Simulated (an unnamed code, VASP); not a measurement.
TeIrSe in VASP and in the unnamed code

```xyz
3
Lattice="3.4651 0.0000 0.0000 -1.7325 3.0621 0.0000 0.0000 0.0000 32.0000" Properties=species:S:1:pos:R:3 pbc="T T T"
Ir    0.0000    0.0131   16.1977
Se    0.0000    2.0408   17.5428
Te    0.0000    2.0288   14.2595
```

Change from the starting cell: strain along x -0.020, atoms relaxed.

Alike in both runs: functional PBE; dispersion D3(BJ); k mesh 15 × 15 × 1; occupations gaussian, width 0.1 eV; no spin polarisation.

The unnamed code relaxed the structure, and its values are those at the end. VASP's run is a single point on that final structure, the one shown.

|  | VASP | unnamed code |
| --- | --- | --- |
| version | VASP 6.6.1 | unnamed code |
| potentials or method | VASP PAW PBE potentials, release 64 (Ir, Se, Te) | scalar-relativistic, plane waves, PAW |
| plane-wave cutoff (eV) | 520 | 420 |
| valence electrons in the cell | 21 | 49 |

```tsv
	VASP	unnamed code	unnamed code less VASP
gap on the k mesh at the Fermi level (eV)	none	none	-
rms of the force components (eV/Å)	0.025	0.001	-0.0235
work function, face that differs most (eV)	4.33	4.33	-0.005
```

A gap of «none» marks a metal or a gap that the smearing closes. The two sets of potentials don't hold the same shells in valence. The unnamed code warned: «stress_scf_threshold_loose».

Spin-orbit coupling is left out, which matters for the levels of Ir, Te.
